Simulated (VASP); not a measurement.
# LuBPt2Rh3S4 (an interface model) in VASP: a series of runs, part 2 of 2

VASP 6.6.1. Earlier steps stand in the parts before.

## 3. Single point, PBEsol

INCAR reads:

```
SYSTEM = LuBPt2Rh3S4
PREC     = Accurate       ! precision mode
ENCUT    = 520            ! plane-wave cutoff, eV
EDIFF    = 1E-7           ! SCF threshold, eV
ISMEAR   = 0              ! smearing method
SIGMA    = 0.1            ! smearing width, eV
LREAL    = .FALSE.        ! projectors in reciprocal space
LASPH    = .TRUE.         ! aspherical terms in the spheres
NELM     = 100            ! most SCF steps
ALGO     = Fast           ! electronic algorithm
ISIF     = 2              ! what is computed and relaxed
LWAVE    = .FALSE.        ! write WAVECAR
LCHARG   = .TRUE.         ! write CHGCAR
GGA      = PS             ! functional
LELF     = .TRUE.         ! ELF
LVHAR    = .TRUE.       
NBANDS   = 70             ! bands
```

KPOINTS reads:

```
Automatic mesh
0
G
  3 4 2
  0 0 0
```

POSCAR reads:

```
LuBPt2Rh3S4
1.0
    4.6781790000     -0.1331740000      0.0037270000
   -0.1116180000      3.7851830000      0.0007000000
    0.0088840000      0.0019900000     10.8656340000
Pt S Rh B Lu
2 4 3 1 1
Direct
    0.2125723058      1.0071866958      0.0533394289
    0.1739752752      0.4633240579      0.3314752059
    0.5095913133      0.4736658098      0.0942424701
    0.4313464021      0.9799778744      0.4213744350
    0.9496708877     -0.0844640033      0.2382815123
    0.8150142394      0.4315412169      0.4754916614
    0.0952118203      0.4095999556      0.6688191803
    0.4856264061      0.4577215197      0.8834653059
    0.0234835757      0.8426112743      0.8334325129
   -0.1337770917      0.3952427684      0.8287244828
    0.5170251977      0.9552198348      0.6640370358
```

Potentials or basis: VASP PAW PBE potentials, release 64 (Pt, S, Rh_pv, B, Lu).

Run with:

```bash
$ cat potpaw_PBE.64/Pt/POTCAR potpaw_PBE.64/S/POTCAR potpaw_PBE.64/Rh_pv/POTCAR potpaw_PBE.64/B/POTCAR potpaw_PBE.64/Lu/POTCAR > POTCAR
$ mpirun -np 1 vasp_std > vasp.out
```

OUTCAR:

```text
SYSTEM = LuBPt2Rh3S4
   PREC = Accurate
   ENCUT = 520
   EDIFF = 1E-7
   ISMEAR = 0
   LREAL = .FALSE.
   LASPH = .TRUE.
   NELM = 100
   ISIF = 2
   GGA = PS

 ion  position               nearest neighbor table
   1  0.213  0.007  0.053-   3 2.23   5 2.37   3 2.56   9 2.61   8 2.77   8 3.11   2 3.49
   2  0.174  0.463  0.331-   6 2.29   5 2.30   4 2.44   4 2.45   5 2.49   3 3.02   1 3.49
   3  0.510  0.474  0.094-   1 2.23   8 2.29   1 2.56   2 3.02
   4  0.431  0.980  0.421-   2 2.44   2 2.45   6 2.48  11 2.67
   5  0.950  0.916  0.238-   2 2.30   1 2.37   2 2.49
   6  0.815  0.432  0.475-   2 2.29   4 2.48   7 2.48  11 3.02  11 3.22
   7  0.095  0.410  0.669-  10 2.04   9 2.46   6 2.48  11 2.69  11 2.77   9 2.80   8 2.96  11 3.12
                            11 3.50
   8  0.486  0.458  0.883-  10 1.90   3 2.29   9 2.73   1 2.77   9 2.89   7 2.96  11 3.04  11 3.06
                             1 3.11   9 3.13
   9  0.023  0.843  0.833-  10 1.81  10 2.26   7 2.46   1 2.61   8 2.73   7 2.80   8 2.89  11 2.96
                            11 3.05   8 3.13
  10  0.866  0.395  0.829-   9 1.81   8 1.90   7 2.04   9 2.26  11 2.89
  11  0.517  0.955  0.664-   4 2.67   7 2.69   7 2.77  10 2.89   9 2.96   6 3.02   8 3.04   9 3.05
                             8 3.06   7 3.12   6 3.22   7 3.50

  LATTYP: Found a triclinic cell.
 ALAT       =     3.7868284106
 B/A-ratio  =     3.0382638836
 C/A-ratio  =     1.2358826777
 COS(alpha) =     0.0205780391
 COS(beta)  =     0.0579063920
 COS(gamma) =     0.3288106342

  Lattice vectors:

 A1 = (  -0.1116180000,   3.7851830000,   0.0007000000)
 A2 = (  -0.1205020000,   3.7831930000, -10.8649340000)
 A3 = (  -4.6781790000,   0.1331740000,  -0.0037270000)

Analysis of symmetry for initial positions (statically):
=====================================================================
 Subroutine PRICEL returns:
 Original cell was already a primitive cell.

 Routine SETGRP: Setting up the symmetry group for a
 triclinic supercell.

 Subroutine GETGRP returns: Found  1 space group operations
 (whereof  1 operations were pure point group operations)
 out of a pool of  2 trial point group operations.

The static configuration has the point symmetry C_1 .

Analysis of symmetry for dynamics (positions and initial velocities):
=====================================================================
 Subroutine PRICEL returns:
 Original cell was already a primitive cell.

 Routine SETGRP: Setting up the symmetry group for a
 triclinic supercell.

 Subroutine GETGRP returns: Found  1 space group operations
 (whereof  1 operations were pure point group operations)
 out of a pool of  2 trial point group operations.

The dynamic configuration has the point symmetry C_1 .

 Subroutine INISYM returns: Found  1 space group operations
 (whereof  1 operations are pure point group operations),
 and found     1 'primitive' translations

----------------------------------------------------------------------------------------

                                     Primitive cell

  volume of cell :     192.2444

  direct lattice vectors                    reciprocal lattice vectors
     4.678179000 -0.133174000  0.003727000     0.213938117  0.006308669 -0.000176076
    -0.111618000  3.785183000  0.000700000     0.007527018  0.264409987 -0.000054580
[... 76 lines left out ...]
   total plane-waves  NPLWV =  84672
   dimension x,y,z NGX =    36 NGY =   28 NGZ =   84
   dimension x,y,z NGXF=    72 NGYF=   56 NGZF=  168
   ions per type =               2   4   3   1   1
   NGX,Y,Z   is equivalent  to a cutoff of  12.79, 12.29, 12.85 a.u.
   NGXF,Y,Z  is equivalent  to a cutoff of  25.58, 24.58, 25.70 a.u.
 SYSTEM =  LuBPt2Rh3S4
   PREC   = accura    normal or accurate (medium, high low for compatibility)
   ISTART =      0    job   : 0-new  1-cont  2-samecut
   ICHARG =      2    charge: 1-file 2-atom 10-const
   ISPIN  =      1    spin polarized calculation?
   LNONCOLLINEAR =      F non collinear calculations
   LSORBIT =      F    spin-orbit coupling
   LASPH  =      T    aspherical Exc in radial PAW
   ENCUT  =  520.0 eV  38.22 Ry    6.18 a.u.   8.70  7.04 20.20*2*pi/ulx,y,z
   NELM   =    100;   NELMIN=  2; NELMDL= -5     # of ELM steps
   EDIFF  = 0.1E-06   stopping-criterion for ELM
   LREAL  =      F    real-space projection
   EDIFFG = 0.1E-05   stopping-criterion for IOM
   NSW    =      0    number of steps for IOM
   IBRION =     -1    ionic relax: 0-MD 1-quasi-New 2-CG
   NFREE  =      0    steps in history (QN), initial steepest desc. (CG)
   ISIF   =      2    stress and relaxation
   ISYM   =      2    0-nonsym 1-usesym 2-fastsym
   POTIM  = 0.5000    time-step for ionic-motion
   TEBEG  =    0.0;   TEEND  =   0.0 temperature during run
   PSTRESS=    0.0 pullay stress
   NELECT =     117.0000    total number of electrons
   NUPDOWN=      -1.0000    fix difference up-down
   EMIN   =  10.00;   EMAX   =-10.00  energy-range for DOS
   EFERMI =   0.00;   METHOD = LEGACY
   ISMEAR =     0;   SIGMA  =   0.10  broadening in eV -4-tet -1-fermi 0-gaus
   EFERMI_NEDOS =   21; number of points for ismear=-14 and -15
   IALGO  =     68    algorithm
   IMIX   =      4    mixing-type and parameters
     AMIX     =   0.40;   BMIX     =  1.00
     AMIX_MAG =   1.60;   BMIX_MAG =  1.00
  volume/ion in A,a.u.               =      17.48       117.94
  Fermi-wavevector in a.u.,A,eV,Ry     =   1.387348  2.621708 26.187616  1.924736
  Thomas-Fermi vector in A             =   2.511578
   LORBIT       =      0    0 simple, 1 ext, 2 COOP (PROOUT), +10 PAW based schemes
   GGA     = PS    functional components
   LHFCALC =     F    Hartree Fock is set to
   AEXX    =    0.0000 exact exchange contribution
   IVDW    =     0    specifies the selected vdW correction
   LEPSILON=     F    determine dielectric tensor
   LRPA    =     F    only Hartree local field effects (RPA)
 non-spin polarized calculation
 RMM-DIIS sequential band-by-band and
 Gauss-broadening in eV      SIGMA  =   0.10
  energy-cutoff  :      520.00
  volume of cell :      192.24
 maximum number of plane-waves:      5200
   NGX = 17   NGY = 15   NGZ = 41

 number of electron     116.9999994 magnetization

 Free energy of the ion-electron system (eV)
  ---------------------------------------------------
  ext. energy  EPLUGINS =         0.00000000
  ---------------------------------------------------
  free energy    TOTEN  =       -68.79986642 eV

  energy without entropy =      -68.75342972  energy(sigma->0) =      -68.77664807

 E-fermi :   6.6416     XC(G=0): -11.4978

 val. band max:        6.6144592472   @ k =   0.3333   0.5000   0.5000
 cond. band min:       6.6510111431   @ k =   0.3333  -0.0000   0.5000
 fundamental gap:      0.0365518959
 Fermi energy:         6.6416226438

 k-point     1 :       0.0000    0.0000    0.0000
  band No.  band energies     occupation
      1     -49.1417      2.00000
      2     -39.9472      2.00000
      3     -39.8056      2.00000
      4     -39.6084      2.00000
      5     -39.5318      2.00000
      6     -39.4013      2.00000
[... 1011 lines left out ...]
     69      10.6529      0.00000
     70      11.2118      0.00000

------------------------ aborting loop because EDIFF is reached ----------------------------------------

  FORCE on cell =-STRESS in cart. coord.  units (eV):
  Direction    XX          YY          ZZ          XY          YZ          ZX
  --------------------------------------------------------------------------------------
  -------------------------------------------------------------------------------------
  Total       -2.4627515      0.6878745     -4.5879243      2.4619293      1.6857042     -1.8249504
  in kB      -20.5247281      5.7327898    -38.2360531     20.5178751     14.0487663    -15.2092524
  external PRESSURE =     -17.6759971 kB  Pullay stress =       0.0000000 kB

 VOLUME and BASIS-vectors are now :
 -----------------------------------------------------------------------------
  energy-cutoff  :      520.00
  volume of cell :      192.24
      direct lattice vectors                 reciprocal lattice vectors
     4.678179000 -0.133174000  0.003727000     0.213938117  0.006308669 -0.000176076
    -0.111618000  3.785183000  0.000700000     0.007527018  0.264409987 -0.000054580
     0.008884000  0.001990000 10.865634000    -0.000073867 -0.000019198  0.092033350

 POSITION                                       TOTAL-FORCE (eV/Angst)
 -----------------------------------------------------------------------------------
      0.99412     -0.00100      0.58036         0.222650     -1.102272      0.648305
      0.76512      1.73126      3.60266         0.260506     -0.658305      0.231179
      2.33193      1.72523      1.02624        -0.613136      0.793813     -0.204744
      1.91228      3.65279      4.58079        -0.562459      0.151242     -0.773467
      4.34266      3.33947      2.59326         0.218255      0.657683     -1.334232
      3.76884      1.52587      5.16986         0.951596      0.134955      2.318931
      0.40564      1.53906      7.26779        -0.732543     -1.049058     -2.626719
      2.22861      1.66965      9.60154        -1.339125     -0.436932      0.450687
      0.02321      3.18797      9.05645         0.947409      5.645243      1.361935
      4.01559      1.38236      9.00812        -0.409622     -3.747489     -0.295919
      2.31802      3.54815      7.21778         1.056470     -0.388881      0.224044
 -----------------------------------------------------------------------------------
    total drift:                                0.000827      0.000109     -0.000497

  FREE ENERGIE OF THE ION-ELECTRON SYSTEM (eV)
  ---------------------------------------------------
  free  energy   TOTEN  =       -68.7998664171 eV

  energy  without entropy=      -68.7534297157  energy(sigma->0) =      -68.77664807
```

It took 18 min on 1 thread of Intel Xeon Platinum 8488C (Sapphire Rapids), shared host; peak memory 0.39 GiB.

What came out:

| Property | Result |
| --- | --- |
| Free energy | -68.7999 eV |
| Pressure | -1.8 GPa |
| Largest force | 5.884 eV/Å |
| Band gap on the k mesh | none (metal or under the smearing width) |

Forces on the atoms (eV/Å):
```
Pt   0.223 -1.102  0.648
Pt   0.261 -0.658  0.231
S   -0.613  0.794 -0.205
S   -0.562  0.151 -0.773
S    0.218  0.658 -1.334
S    0.952  0.135  2.319
Rh  -0.733 -1.049 -2.627
Rh  -1.339 -0.437  0.451
Rh   0.947  5.645  1.362
B   -0.410 -3.747 -0.296
Lu   1.056 -0.389  0.224
```

Stress tensor (GPa, compression positive):
```
-2.05  2.05 -1.52
 2.05  0.57  1.40
-1.52  1.40 -3.82
```

Caveat: the k mesh is coarse (spacing up to 0.45 Å⁻¹), so the values aren't converged; the PAW data sets were made with another functional, which shifts forces and pressure a little.

## 4. Single point, PBEsol

INCAR, as its differences from that of step 3:

```diff
@@ -3,3 +3,3 @@
 ENCUT    = 520            ! plane-wave cutoff, eV
-EDIFF    = 1E-7           ! SCF threshold, eV
+EDIFF    = 1E-6           ! SCF threshold, eV
 ISMEAR   = 0              ! smearing method
@@ -12,6 +12,4 @@
 LWAVE    = .FALSE.        ! write WAVECAR
-LCHARG   = .TRUE.         ! write CHGCAR
+LCHARG   = .FALSE.        ! write CHGCAR
 GGA      = PS             ! functional
-LELF     = .TRUE.         ! ELF
-LVHAR    = .TRUE.       
 NBANDS   = 70             ! bands
```

KPOINTS is that of step 3.

POSCAR reads:

```
LuBPt2Rh3S4
1.0
    4.6781790000     -0.1331740000      0.0037270000
   -0.1116180000      3.7851830000      0.0007000000
    0.0088840000      0.0019900000     10.8656340000
Pt S Rh B Lu
2 4 3 1 1
Direct
    0.2112097493      1.0171463999      0.0479325752
    0.1652586802      0.4365042711      0.3339764185
    0.4756328680      0.5715166423      0.0913833702
    0.4214966002      1.0132975798      0.4234247881
    0.9403843149     -0.0578324706      0.2367966444
    0.8106587508      0.3941080134      0.4988523264
    0.1022902054      0.4229130751      0.6512630303
    0.4729013887      0.4387815982      0.9052880255
    0.0233795852      0.8512440474      0.8377165100
   -0.1543466386      0.2735046582      0.8114865453
    0.5338600273      0.9751413007      0.6542720567
```

Potentials or basis: VASP PAW PBE potentials, release 64 (Pt, S, Rh_pv, B, Lu).

Run with:

```bash
$ cat potpaw_PBE.64/Pt/POTCAR potpaw_PBE.64/S/POTCAR potpaw_PBE.64/Rh_pv/POTCAR potpaw_PBE.64/B/POTCAR potpaw_PBE.64/Lu/POTCAR > POTCAR
$ mpirun -np 1 vasp_std > vasp.out
```

OUTCAR:

```text
SYSTEM = LuBPt2Rh3S4
   PREC = Accurate
   ENCUT = 520
   EDIFF = 1E-6
   ISMEAR = 0
   LREAL = .FALSE.
   LASPH = .TRUE.
   NELM = 100
   ISIF = 2
   GGA = PS

 ion  position               nearest neighbor table
   1  0.211  0.017  0.048-   3 2.20   5 2.42   3 2.42   8 2.49   9 2.52   8 3.00
   2  0.165  0.437  0.334-   4 2.28   5 2.35   6 2.44   5 2.47   4 2.62   3 3.04
   3  0.476  0.572  0.091-   8 2.08   1 2.20   1 2.42   2 3.04
   4  0.421  0.013  0.423-   2 2.28   6 2.40  11 2.57   2 2.62
   5  0.940  0.942  0.237-   2 2.35   1 2.42   2 2.47
   6  0.811  0.394  0.499-   7 2.15   4 2.40   2 2.44  11 2.61  11 3.11
   7  0.102  0.423  0.651-   6 2.15  10 2.17   9 2.63  11 2.71  11 2.82   9 2.97  11 3.07   8 3.26
                            11 3.48
   8  0.473  0.439  0.905-   3 2.08  10 2.14   1 2.49   9 2.79   1 3.00   9 3.02   9 3.06   7 3.26
                            11 3.27  11 3.40
   9  0.023  0.851  0.838-  10 1.87  10 2.31   1 2.52   7 2.63   8 2.79   7 2.97   8 3.02   8 3.06
                            11 3.10  11 3.12
  10  0.846  0.274  0.811-   9 1.87   8 2.14   7 2.17   9 2.31  11 2.48
[... 1226 lines left out ...]
     69      10.8070      0.00000
     70      11.4007      0.00000

------------------------ aborting loop because EDIFF is reached ----------------------------------------

  FORCE on cell =-STRESS in cart. coord.  units (eV):
  Direction    XX          YY          ZZ          XY          YZ          ZX
  --------------------------------------------------------------------------------------
  -------------------------------------------------------------------------------------
  Total       -2.2481297     -2.8839720      4.1710410     -0.9078422     -0.5888561      4.9687264
  in kB      -18.7360562    -24.0352066     34.7617211     -7.5660146     -4.9075640     41.4096823
  external PRESSURE =      -2.6698473 kB  Pullay stress =       0.0000000 kB

 VOLUME and BASIS-vectors are now :
 -----------------------------------------------------------------------------
  energy-cutoff  :      520.00
  volume of cell :      192.24
      direct lattice vectors                 reciprocal lattice vectors
     4.678179000 -0.133174000  0.003727000     0.213938117  0.006308669 -0.000176076
    -0.111618000  3.785183000  0.000700000     0.007527018  0.264409987 -0.000054580
     0.008884000  0.001990000 10.865634000    -0.000073867 -0.000019198  0.092033350

 POSITION                                       TOTAL-FORCE (eV/Angst)
 -----------------------------------------------------------------------------------
      0.98659      0.03687      0.52162        -0.593600     -0.049359      2.176613
      0.72736      1.63090      3.62979        -0.423091      1.561935      0.143900
      2.16212      2.10013      0.99511        -0.072002     -0.647863      2.092198
      1.97411     -0.00496      4.60236        -0.694609     -1.463310     -1.060327
      4.29623      3.44151      2.57711         0.574285     -0.498157     -0.783588
      3.75285      1.38481      5.42364         0.198332      1.351531     -0.638762
      0.43711      1.58848      7.07706        -0.172162     -0.556858      1.643934
      2.17138      1.59969      9.83860         1.063469      0.095850     -4.182326
      0.02180      3.22067      9.10300         0.426324     -1.049772     -0.631917
      3.93280      0.92426      8.82066        -0.197533      2.787408      0.589667
      2.39446      3.62129      7.11175        -0.109413     -1.531406      0.650607
 -----------------------------------------------------------------------------------
    total drift:                               -0.000423      0.000810      0.000627

  FREE ENERGIE OF THE ION-ELECTRON SYSTEM (eV)
  ---------------------------------------------------
  free  energy   TOTEN  =       -68.5379698443 eV

  energy  without entropy=      -68.4906831586  energy(sigma->0) =      -68.51432650
```

It took 10 min on 1 thread of Intel Xeon Platinum 8488C (Sapphire Rapids), shared host; peak memory 0.4 GiB.

What came out:

| Quantity | Value |
| --- | --- |
| Free energy | -68.5380 eV |
| Pressure | -0.3 GPa |
| Largest force | 4.316 eV/Å |
| Band gap on the k mesh | none (metal or under the smearing width) |

Forces in eV/Å, atoms in the order of the input:
```
Pt  -0.594 -0.049  2.177
Pt  -0.423  1.562  0.144
S   -0.072 -0.648  2.092
S   -0.695 -1.463 -1.060
S    0.574 -0.498 -0.784
S    0.198  1.352 -0.639
Rh  -0.172 -0.557  1.644
Rh   1.063  0.096 -4.182
Rh   0.426 -1.050 -0.632
B   -0.198  2.787  0.590
Lu  -0.109 -1.531  0.651
```

Caveat: the k mesh is coarse (spacing up to 0.45 Å⁻¹), so the values aren't converged; the PAW data sets were made with another functional, which shifts forces and pressure a little.
